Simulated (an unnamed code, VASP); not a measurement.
# NiSe2: VASP beside the unnamed code

Wanted: the spread between two codes on one cell, functional and k mesh. The cell is taken from a series of runs on this material, whose earlier steps may have relaxed, scaled, displaced or heated it; both programs get it as it stands.

Program: the unnamed code. Level of theory: plane waves, with VASP 6.6.1 beside it; LDA. Results are calculated unless marked as measured.

## Step 1: The structure

The cell holds 3 atoms: 1 Ni and 2 Se. Its edges and angles: a = 3.345 Å, b = 3.345 Å, c = 30.460 Å, α = 90.0°, β = 90.0°, γ = 120.0°. It derives from NiSe2. Vacuum lies along c.

As a file:

```xyz
3
Lattice="3.3451 0.0000 0.0000 -1.6726 2.8970 0.0000 0.0000 0.0000 30.4600" Properties=species:S:1:pos:R:3
Ni    0.0000    1.9313   10.0000
Se    1.6726    0.9657   11.3410
Se    1.6726    0.9657    8.6590
```

## Step 2: VASP: zone-centre phonons, LDA

Second derivatives magnify differences that forces hide, and they need a tight electronic threshold.

Lines of VASP's logs that name or quote its potential files are left out.

INCAR

```
SYSTEM = NiSe2
PREC = Accurate
ENCUT = 600
EDIFF = 1E-08
NELM = 120
ISMEAR = 1
SIGMA = 0.2
LREAL = .FALSE.
ALGO = Normal
GGA = PW92
NBANDS = 17
LASPH = .TRUE.
LORBIT = 11
LWAVE = .FALSE.
LCHARG = .FALSE.
ISIF = 2
IBRION = 8
GGA_COMPAT = .FALSE.
NELMDL = -8
KPAR = 2
```

POSCAR

```
NiSe2
1.0
    3.3451446579      0.0000000000      0.0000000000
   -1.6725723290      2.8969802531      0.0000000000
    0.0000000000      0.0000000000     30.4600000000
Ni Se
1 2
Direct
    0.3333333333      0.6666666667      0.3282994091
    0.6666666666      0.3333333334      0.3723234371
    0.6666666666      0.3333333334      0.2842753811
```

KPOINTS

```
Automatic mesh
0
Gamma
18 18 1
0 0 0
```

Potentials, in the order of the species: Ni and Se (LDA family, release 64).

The run is started by

```bash
$ mpirun -np 2 vasp_std
```

Numbers of over 12 decimals in the logs are rounded to 6 here.

The log of the run:

```text
[banner, memory and clock lines left out]
running    2 mpi-ranks, on    1 nodes
 distrk:  each k-point on    1 cores,    2 groups
 distr:  one band on    1 cores,    1 groups

 POSCAR found type information on POSCAR NiSe
 POSCAR found :  2 types and       3 ions
|                                                                             |
|               ----> ADVICE to this user running VASP <----                  |
|                                                                             |
|     You enforced a specific xc type in the INCAR file but a different       |
|     [... a line on the potential file left out ...]
|     I HOPE YOU KNOW WHAT YOU ARE DOING!                                     |
|                                                                             |

 LDA part: xc-table for (Slater(with rela. corr.)+PW92), standard interpolation
 POSCAR, INCAR and KPOINTS ok, starting setup
 FFT: planning ... GRIDC
 FFT: planning ... GRID_SOFT
 FFT: planning ... GRID
 WAVECAR not read
 entering main loop
       N       E                     dE             d eps       ncg     rms          rms(c)
DAV:   1     0.163703520845E+03    0.16370E+03   -0.78502E+03  1258   0.105E+03
DAV:   2     0.347112930342E+01   -0.16023E+03   -0.15284E+03  1847   0.220E+02
DAV:   3    -0.158601791151E+02   -0.19331E+02   -0.19098E+02  1488   0.836E+01
DAV:   4    -0.164455674290E+02   -0.58539E+00   -0.58310E+00  1715   0.174E+01
DAV:   5    -0.164565542033E+02   -0.10987E-01   -0.10983E-01  1808   0.201E+00
DAV:   6    -0.164568770480E+02   -0.32284E-03   -0.32284E-03  1883   0.324E-01
DAV:   7    -0.164568864769E+02   -0.94289E-05   -0.94287E-05  1836   0.451E-02
DAV:   8    -0.164568866679E+02   -0.19095E-06   -0.19086E-06  1947   0.542E-03    0.146E+01
DAV:   9    -0.213118598015E+02   -0.48550E+01   -0.48641E+01  1308   0.131E+02    0.243E+01
DAV:  10    -0.159279270189E+02    0.53839E+01   -0.71712E+00  1466   0.707E+01    0.906E+00
DAV:  11    -0.154578050870E+02    0.47012E+00   -0.82199E+00  1723   0.643E+01    0.719E+00
DAV:  12    -0.150752303315E+02    0.38257E+00   -0.21598E+00  1635   0.249E+01    0.755E-01
DAV:  13    -0.150731360602E+02    0.20943E-02   -0.89509E-02  1469   0.230E+00    0.556E-01
DAV:  14    -0.150702813544E+02    0.28547E-02   -0.70309E-03  1710   0.128E+00    0.242E-01
[...]
DAV:  24    -0.150701789588E+02   -0.24622E-05   -0.47114E-08  1410   0.158E-03    0.191E-04
DAV:  25    -0.150701801513E+02   -0.11925E-05   -0.24833E-08  1343   0.671E-04    0.162E-04
DAV:  26    -0.150701809416E+02   -0.79030E-06   -0.10556E-08  1264   0.531E-04    0.778E-05
DAV:  27    -0.150701812451E+02   -0.30358E-06   -0.25042E-09  1274   0.366E-04    0.120E-04
DAV:  28    -0.150701814713E+02   -0.22613E-06   -0.24993E-09  1096   0.463E-04    0.401E-05
DAV:  29    -0.150701815065E+02   -0.35178E-07    0.51210E-10  1254   0.107E-04    0.208E-05
DAV:  30    -0.150701815320E+02   -0.25500E-07    0.49594E-10  1027   0.625E-05    0.182E-05
DAV:  31    -0.150701815338E+02   -0.18244E-08    0.65342E-10  1262   0.208E-05
   1 F= -.15070182E+02 E0= -.15067575E+02  d E =-.781863E-02
 Linear response reoptimize wavefunctions to high precision
DAV:   1    -0.150701815361E+02   -0.22837E-08    0.65438E-10  1034   0.278E-05
DAV:   2    -0.150701815361E+02   -0.34561E-10    0.66655E-10  1383   0.638E-06
 Linear response DOF=           4
 Linear response progress:
  Degree of freedom:   1/  4
       N       E                     dE             d eps       ncg     rms          rms(c)
RMM:   1    -0.195121426773E+00   -0.19512E+00   -0.13615E-01  9232   0.281E+00
RMM:   2    -0.187337762230E+00    0.77837E-02   -0.59864E-03  7815   0.839E-01    0.203E-01
RMM:   3    -0.187403519741E+00   -0.65758E-04   -0.61573E-04  8470   0.173E-01    0.120E-01
RMM:   4    -0.187788146605E+00   -0.38463E-03   -0.20813E-04  8950   0.105E-01    0.108E-02
RMM:   5    -0.187803605637E+00   -0.15459E-04   -0.50981E-06  9157   0.205E-02    0.612E-03
RMM:   6    -0.187802076147E+00    0.15295E-05   -0.14662E-06  7864   0.172E-02    0.997E-03
RMM:   7    -0.187799623395E+00    0.24528E-05   -0.15519E-06  7680   0.138E-02    0.838E-04
RMM:   8    -0.187797103148E+00    0.25202E-05   -0.16809E-07  9635   0.223E-03    0.399E-04
RMM:   9    -0.187794649124E+00    0.24540E-05   -0.44322E-08  9417   0.713E-04    0.119E-04
RMM:  10    -0.187793941902E+00    0.70722E-06   -0.36484E-08 10040   0.268E-04    0.673E-05
RMM:  11    -0.187793868954E+00    0.72948E-07   -0.26616E-08  9147   0.143E-04    0.171E-05
RMM:  12    -0.187793826648E+00    0.42305E-07   -0.27444E-08 10208   0.810E-05    0.737E-06
RMM:  13    -0.187793846045E+00   -0.19397E-07   -0.18230E-08  9443   0.582E-05    0.109E-06
RMM:  14    -0.187793847035E+00   -0.99006E-09   -0.30568E-08  9989   0.498E-05    0.748E-07
 first order change of Fermi-energy   0.98767E-04
 force on displaced ion       1 direction 1 :  -8.534  -0.000   0.000
 Linear response progress:
  Degree of freedom:   2/  4
       N       E                     dE             d eps       ncg     rms          rms(c)
RMM:   1    -0.206376416542E+00   -0.20638E+00   -0.11712E-01  2205   0.269E+00
RMM:   2    -0.199169276570E+00    0.72071E-02   -0.71925E-03  1755   0.880E-01    0.245E-01
RMM:   3    -0.199140040752E+00    0.29236E-04   -0.91704E-04  1905   0.191E-01    0.142E-01
RMM:   4    -0.199485920356E+00   -0.34588E-03   -0.18355E-04  2130   0.761E-02    0.183E-02
RMM:   5    -0.199546980396E+00   -0.61060E-04   -0.15214E-05  2191   0.221E-02    0.838E-03
RMM:   6    -0.199548572580E+00   -0.15922E-05   -0.88182E-07  2152   0.891E-03    0.333E-03
RMM:   7    -0.199553370273E+00   -0.47977E-05    0.65527E-06  2084   0.530E-03    0.546E-04
RMM:   8    -0.199551844859E+00    0.15254E-05   -0.48551E-07  2196   0.153E-03    0.600E-04
RMM:   9    -0.199551104377E+00    0.74048E-06   -0.66461E-08  1920   0.915E-04    0.432E-04
RMM:  10    -0.199549093540E+00    0.20108E-05   -0.16917E-07  2121   0.681E-04    0.998E-05
RMM:  11    -0.199549357683E+00   -0.26414E-06    0.27050E-08  2224   0.228E-04    0.682E-05
RMM:  12    -0.199549634690E+00   -0.27701E-06    0.22717E-08  2251   0.212E-04    0.270E-05
RMM:  13    -0.199549645454E+00   -0.10765E-07   -0.38866E-08  2323   0.107E-04    0.174E-05
RMM:  14    -0.199549588982E+00    0.56473E-07   -0.66517E-08  2314   0.981E-05    0.744E-06
RMM:  15    -0.199549590351E+00   -0.13689E-08   -0.46957E-08  2318   0.644E-05    0.740E-06
 first order change of Fermi-energy  -0.84882E-03
 force on displaced ion       1 direction 3 :   0.000  -0.000  -7.515
 Linear response progress:
  Degree of freedom:   3/  4
       N       E                     dE             d eps       ncg     rms          rms(c)
RMM:   1    -0.722067994928E-01   -0.72207E-01    0.63697E-02 13651   0.173E+00
RMM:   2    -0.704146598616E-01    0.17921E-02   -0.34078E-03  7941   0.620E-01    0.847E-02
RMM:   3    -0.705319956360E-01   -0.11734E-03   -0.59323E-04  8764   0.144E-01    0.440E-02
RMM:   4    -0.705255589171E-01    0.64367E-05   -0.19833E-05  9037   0.377E-02    0.113E-02
RMM:   5    -0.705257163244E-01   -0.15741E-06   -0.28089E-06  9823   0.110E-02    0.230E-03
RMM:   6    -0.705199663139E-01    0.57500E-05   -0.65808E-07  9277   0.449E-03    0.167E-03
RMM:   7    -0.705194196366E-01    0.54668E-06   -0.17434E-08  8642   0.336E-03    0.728E-04
RMM:   8    -0.705188745539E-01    0.54508E-06   -0.69516E-08  9909   0.124E-03    0.304E-04
RMM:   9    -0.705187467854E-01    0.12777E-06   -0.59727E-08 10121   0.427E-04    0.140E-04
RMM:  10    -0.705186031840E-01    0.14360E-06    0.19580E-09  9965   0.220E-04    0.402E-05
RMM:  11    -0.705185635848E-01    0.39599E-07    0.18493E-08  9753   0.134E-04    0.155E-05
RMM:  12    -0.705185619185E-01    0.16663E-08    0.88740E-09 10323   0.885E-05    0.325E-06
 first order change of Fermi-energy   0.11219E-04
 force on displaced ion       2 direction 1 :  -4.681   0.000  -0.000
 Linear response progress:
  Degree of freedom:   4/  4
       N       E                     dE             d eps       ncg     rms          rms(c)
RMM:   1    -0.127463613321E+00   -0.12746E+00    0.68328E-02  2805   0.184E+00
RMM:   2    -0.125313331193E+00    0.21503E-02   -0.30462E-03  1908   0.600E-01    0.190E-01
RMM:   3    -0.126017354073E+00   -0.70402E-03   -0.18686E-03  1811   0.520E-01    0.274E-01
RMM:   4    -0.125360229884E+00    0.65712E-03   -0.15516E-03  1735   0.460E-01    0.111E-01
RMM:   5    -0.125369787634E+00   -0.95578E-05   -0.16112E-04  1949   0.102E-01    0.254E-02
RMM:   6    -0.125348797880E+00    0.20990E-04   -0.31433E-05  2171   0.280E-02    0.100E-02
RMM:   7    -0.125324233007E+00    0.24565E-04   -0.30026E-06  1931   0.125E-02    0.353E-03
RMM:   8    -0.125311056286E+00    0.13177E-04   -0.60600E-07  2257   0.455E-03    0.593E-04
RMM:   9    -0.125313102661E+00   -0.20464E-05   -0.37277E-07  2243   0.141E-03    0.321E-04
RMM:  10    -0.125312369281E+00    0.73338E-06   -0.25476E-07  2304   0.658E-04    0.140E-04
RMM:  11    -0.125311693281E+00    0.67600E-06   -0.27753E-07  2222   0.364E-04    0.957E-05
RMM:  12    -0.125310861499E+00    0.83178E-06    0.33705E-08  2057   0.415E-04    0.538E-05
RMM:  13    -0.125310270616E+00    0.59088E-06   -0.24814E-07  2257   0.413E-04    0.271E-05
RMM:  14    -0.125310213976E+00    0.56640E-07   -0.90588E-08  2345   0.211E-04    0.176E-05
RMM:  15    -0.125310149348E+00    0.64627E-07   -0.19821E-07  2122   0.205E-04    0.855E-06
RMM:  16    -0.125310151201E+00   -0.18528E-08   -0.15207E-07  2388   0.187E-04    0.784E-06
RMM:  17    -0.125310149865E+00    0.13366E-08   -0.65618E-08  2352   0.184E-04    0.363E-06
 first order change of Fermi-energy  -0.16439E+01
 force on displaced ion       2 direction 3 :  -0.000   0.000  -6.804
 Linear response finished
```

Parts of OUTCAR (step 2):

```text
ion  position               nearest neighbor table
   1  0.333  0.667  0.328-   3 2.35   2 2.35   3 2.35   2 2.35   3 2.35   2 2.35
   2  0.667  0.333  0.372-   1 2.35   1 2.35   1 2.35   3 2.68
   3  0.667  0.333  0.284-   1 2.35   1 2.35   1 2.35   2 2.68

  LATTYP: Found a hexagonal cell.
 ALAT       =     3.3451446579
 C/A-ratio  =     9.1057347634

 Subroutine GETGRP returns: Found 12 space group operations
 (whereof  6 operations were pure point group operations)

The static configuration has the point symmetry C_3v.
 The point group associated with its full space group is D_3h.

 Found     37 irreducible k-points:

   k-points           NKPTS =     37   k-points in BZ     NKDIM =     37   number of bands    NBANDS=     17

   dimension x,y,z NGX =    28 NGY =   28 NGZ =  250
   dimension x,y,z NGXF=    56 NGYF=   56 NGZF=  500

   ENCUT  =  600.0 eV  44.10 Ry    6.64 a.u.   6.68  6.68 60.84*2*pi/ulx,y,z

   NELECT =      22.0000    total number of electrons

 k-points in reciprocal lattice and weights: Automatic mesh
   0.00000000  0.00000000  0.00000000       0.003
   0.05555556  0.00000000  0.00000000       0.019
   0.11111111  0.00000000  0.00000000       0.019
   0.16666667  0.00000000  0.00000000       0.019
   0.22222222 -0.00000000  0.00000000       0.019
   0.27777778  0.00000000  0.00000000       0.019
   0.33333333  0.00000000  0.00000000       0.019
   0.38888889  0.00000000  0.00000000       0.019
   0.44444444 -0.00000000  0.00000000       0.019
[...]
0.33333333  0.27777778  0.00000000       0.037
   0.33333333  0.33333333  0.00000000       0.006

 average (electrostatic) potential at core
       1 -94.5791       2 -68.1405       3 -68.1405

  Total        0.0600397      0.0600397      0.0360542     -0.0000000     -0.0000000      0.0000000
  in kB        0.3258808      0.3258808      0.1956935     -0.0000000     -0.0000000      0.0000000
  external PRESSURE =       0.2824850 kB  Pullay stress =       0.0000000 kB

  energy-cutoff  :      600.00
  volume of cell :      295.18
      direct lattice vectors                 reciprocal lattice vectors
     3.345144658  0.000000000  0.000000000     0.298940734  0.172593513  0.000000000
    -1.672572329  2.896980253  0.000000000     0.000000000  0.345187027  0.000000000
     0.000000000  0.000000000 30.460000000     0.000000000  0.000000000  0.032829941

 POSITION                                       TOTAL-FORCE (eV/Angst)
 -----------------------------------------------------------------------------------
     -0.00000      1.93132     10.00000         0.000000     -0.000000     -0.000000
      1.67257      0.96566     11.34097        -0.000000      0.000000      0.016826
      1.67257      0.96566      8.65903         0.000000     -0.000000     -0.016826
 -----------------------------------------------------------------------------------
    total drift:                                0.000000     -0.000000      0.000097

 Eigenvectors and eigenvalues of the dynamical matrix
 ----------------------------------------------------

   1 f  =    6.981000 THz    43.862915 2PiTHz  232.861086 cm-1    28.871082 meV
             X         Y         Z           dx          dy          dz
     -0.000000  1.931320 10.000000    -0.450140    0.725678   -0.000000
      1.672572  0.965660 11.340972     0.193952   -0.312674    0.000000
      1.672572  0.965660  8.659028     0.193952   -0.312674    0.000000

   2 f  =    6.981000 THz    43.862915 2PiTHz  232.861086 cm-1    28.871082 meV
             X         Y         Z           dx          dy          dz
     -0.000000  1.931320 10.000000     0.725678    0.450140    0.000000
      1.672572  0.965660 11.340972    -0.312674   -0.193952   -0.000000
      1.672572  0.965660  8.659028    -0.312674   -0.193952   -0.000000

   3 f  =    6.550701 THz    41.159270 2PiTHz  218.507877 cm-1    27.091512 meV
             X         Y         Z           dx          dy          dz
     -0.000000  1.931320 10.000000     0.000000   -0.000000   -0.853987
      1.672572  0.965660 11.340972    -0.000000    0.000000    0.367903
      1.672572  0.965660  8.659028     0.000000   -0.000000    0.367903

   4 f  =    5.523096 THz    34.702636 2PiTHz  184.230652 cm-1    22.841679 meV
             X         Y         Z           dx          dy          dz
     -0.000000  1.931320 10.000000     0.000000   -0.000000    0.000000
      1.672572  0.965660 11.340972    -0.000000    0.000000    0.707107
      1.672572  0.965660  8.659028     0.000000   -0.000000   -0.707107

   5 f  =    3.972379 THz    24.959192 2PiTHz  132.504292 cm-1    16.428431 meV
             X         Y         Z           dx          dy          dz
     -0.000000  1.931320 10.000000    -0.000000    0.000000    0.000000
      1.672572  0.965660 11.340972     0.372738   -0.600888    0.000000
      1.672572  0.965660  8.659028    -0.372738    0.600888   -0.000000

   6 f  =    3.972379 THz    24.959192 2PiTHz  132.504292 cm-1    16.428431 meV
             X         Y         Z           dx          dy          dz
     -0.000000  1.931320 10.000000    -0.000000   -0.000000   -0.000000
      1.672572  0.965660 11.340972     0.600888    0.372738    0.000000
      1.672572  0.965660  8.659028    -0.600888   -0.372738   -0.000000

   7 f/i=    0.001439 THz     0.009041 2PiTHz    0.047999 cm-1     0.005951 meV
             X         Y         Z           dx          dy          dz
     -0.000000  1.931320 10.000000     0.007597   -0.520295    0.000000
      1.672572  0.965660 11.340972     0.008816   -0.603771    0.000000
      1.672572  0.965660  8.659028     0.008816   -0.603771    0.000000

   8 f/i=    0.001439 THz     0.009041 2PiTHz    0.047999 cm-1     0.005951 meV
             X         Y         Z           dx          dy          dz
     -0.000000  1.931320 10.000000    -0.520295   -0.007597   -0.000000
      1.672572  0.965660 11.340972    -0.603771   -0.008816   -0.000000
      1.672572  0.965660  8.659028    -0.603771   -0.008816   -0.000000

   9 f/i=    0.001783 THz     0.011205 2PiTHz    0.059484 cm-1     0.007375 meV
             X         Y         Z           dx          dy          dz
     -0.000000  1.931320 10.000000    -0.000000    0.000000    0.520294
      1.672572  0.965660 11.340972    -0.000000    0.000000    0.603860
      1.672572  0.965660  8.659028    -0.000000    0.000000    0.603860

 ELASTIC MODULI CONTR FROM IONIC RELAXATION (kBar)
 Direction    XX          YY          ZZ          XY          YZ          ZX
 --------------------------------------------------------------------------------
 XX        -216.6703   -133.7597   -183.1232      0.0000      0.0000      0.0000
 YY        -133.7597   -216.6703   -183.1232      0.0000      0.0000     -0.0000
 ZZ        -183.1232   -183.1232   -191.3884      0.0000     -0.0000      0.0000
 XY           0.0000      0.0000      0.0000    -41.4553      0.0000      0.0000
 YZ          -0.0000      0.0000     -0.0000      0.0000    -96.3233      0.0000
 ZX           0.0000     -0.0000      0.0000      0.0000      0.0000    -90.0532
 --------------------------------------------------------------------------------
```

This run has no spin polarisation, so a moment on Ni, if there is one, isn't seen.

(Part 1 of 2 ends here.)

[Lines on the potential files, build, host, timing and source positions are cut from VASP's logs without a mark.]

[Logs are printed without paths, hosts, clocks, repeated set-up lines and the standing remarks that a program may print on its own settings, such as how far it seeks lower states.]

[Hosts, paths, dates, database ids (printed as entryN), source tags and the programs' standing remarks are cut or masked in the printed files.]

[VASP runs that did not converge can be left out without a line of their own.]
